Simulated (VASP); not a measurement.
These are PBE GGA, VASP's PBE PAW potentials (set 64) (plane waves; VASP) values and carry that method's errors.

A VASP calculation is set up with these files.

### KPOINTS
```
K-points
0
G
6 6 6
0 0 0
```

### INCAR
```
# general
SYSTEM   =  Li2Se
PREC     =  Accurate
ENCUT    =  600
LREAL    =  .FALSE.
LASPH    =  .TRUE.

# electronic loop
EDIFF    =  1E-7
NELM     =  100
ALGO     =  Normal
LMAXMIX  =  4

# smearing
ISMEAR   =  0
SIGMA    =  0.05

# functional
GGA      =  PE

# ions
ISIF     =  2

# output
LWAVE    =  .FALSE.
LCHARG   =  .FALSE.
```

### POSCAR
```
Li2Se
1.0
  0.0000000000   3.0000000000   3.0000000000
  3.0000000000   0.0000000000   3.0000000000
  3.0000000000   3.0000000000   0.0000000000
Li Se
2 1
Direct
  0.2500000000   0.2500000000   0.2500000000
  0.7625000000   0.7375000000   0.7375000000
  0.0000000000   0.0000000000   0.0000000000
```

POTCAR, in this order: Li_sv Se (PBE.64 set). Program: vasp_std.

The run wrote:

File OUTCAR:
```
 ion  position               nearest neighbor table
   1  0.250  0.250  0.250-   3 2.60   3 2.60   3 2.60   3 2.60
   2  0.763  0.737  0.737-   3 2.56   3 2.56   3 2.64   3 2.64
   3  0.000  0.000  0.000-   2 2.56   2 2.56   1 2.60   1 2.60   1 2.60   1 2.60   2 2.64   2 2.64
  LATTYP: Found a face centered cubic cell.
 ALAT       =     6.0000000000
 Subroutine PRICEL returns:
 Original cell was already a primitive cell.
 Subroutine GETGRP returns: Found  4 space group operations
The static configuration has the point symmetry C_2v.
The dynamic configuration has the point symmetry C_2v.
 Subroutine INISYM returns: Found  4 space group operations
 Subroutine IBZKPT returns following result:
 Found     46 irreducible k-points:

 Following reciprocal coordinates:
            Coordinates               Weight
  0.000000  0.000000  0.000000      1.000000
  0.166667  0.000000  0.000000      4.000000
  0.000000  0.166667  0.000000      4.000000
  0.333333  0.000000  0.000000      4.000000
  0.000000  0.333333  0.000000      4.000000
  0.500000  0.000000  0.000000      2.000000
  0.000000  0.500000  0.000000      2.000000
  0.166667  0.166667  0.000000      4.000000
...
```

File OSZICAR:
```
       N       E                     dE             d eps       ncg     rms          rms(c)
DAV:   1     0.398339092341E+02    0.39834E+02   -0.61351E+03   920   0.127E+03
DAV:   2    -0.504797588072E+01   -0.44882E+02   -0.42929E+02  1146   0.199E+02
DAV:   3    -0.110337471531E+02   -0.59858E+01   -0.59702E+01  1622   0.553E+01
DAV:   4    -0.113038328777E+02   -0.27009E+00   -0.26991E+00  1284   0.129E+01
DAV:   5    -0.113087681139E+02   -0.49352E-02   -0.49349E-02  1450   0.167E+00    0.275E+00
DAV:   6    -0.111314148148E+02    0.17735E+00   -0.32024E-01  1012   0.251E+00    0.172E+00
DAV:   7    -0.111172237264E+02    0.14191E-01   -0.15826E-01  1290   0.193E+00    0.732E-01
DAV:   8    -0.111249730083E+02   -0.77493E-02   -0.20878E-02  1136   0.102E+00    0.201E-01
DAV:   9    -0.111250666677E+02   -0.93659E-04   -0.13502E-03  1330   0.220E-01    0.100E-01
DAV:  10    -0.111254065735E+02   -0.33991E-03   -0.62485E-04  1022   0.154E-01    0.398E-02
DAV:  11    -0.111254080049E+02   -0.14314E-05   -0.33925E-05  1256   0.396E-02    0.574E-03
DAV:  12    -0.111254124057E+02   -0.44008E-05   -0.79398E-06  1026   0.190E-02    0.178E-03
DAV:  13    -0.111254122567E+02    0.14907E-06   -0.13662E-07  1394   0.300E-03    0.398E-04
DAV:  14    -0.111254123176E+02   -0.60895E-07   -0.19604E-08   996   0.111E-03
   1 F= -.11125412E+02 E0= -.11125412E+02  d E =-.582238E-12
```

**OUTCAR**
```
------------------------ aborting loop because EDIFF is reached ----------------------------------------
  FORCE on cell =-STRESS in cart. coord.  units (eV):
  Direction    XX          YY          ZZ          XY          YZ          ZX
  --------------------------------------------------------------------------------------
  Total        0.0350374      0.0296419      0.0296419      0.0000000     -0.0865020      0.0000000
  in kB        1.0395568      0.8794735      0.8794735      0.0000000     -2.5665100      0.0000000
  external PRESSURE =       0.9328346 kB  Pullay stress =       0.0000000 kB
  volume of cell :       54.00
      direct lattice vectors                 reciprocal lattice vectors
     0.000000000  3.000000000  3.000000000    -0.166666667  0.166666667  0.166666667
     3.000000000  0.000000000  3.000000000     0.166666667 -0.166666667  0.166666667
     3.000000000  3.000000000  0.000000000     0.166666667  0.166666667 -0.166666667
 POSITION                                       TOTAL-FORCE (eV/Angst)
 -----------------------------------------------------------------------------------
      1.50000      1.50000      1.50000        -0.049978      0.000000      0.000000
      4.42500      4.50000      4.50000         0.172187      0.000000      0.000000
      0.00000      0.00000      0.00000        -0.122208      0.000000      0.000000
 -----------------------------------------------------------------------------------
    total drift:                                0.000187      0.000000     -0.000000
  FREE ENERGIE OF THE ION-ELECTRON SYSTEM (eV)
  ---------------------------------------------------
  free  energy   TOTEN  =       -11.1254123176 eV

  energy  without entropy=      -11.1254123176  energy(sigma->0) =      -11.12541232
```
(Selected blocks of OUTCAR.)

The compound is Li2Se in the antifluorite structure. This cell was strained or had an atom moved on purpose.
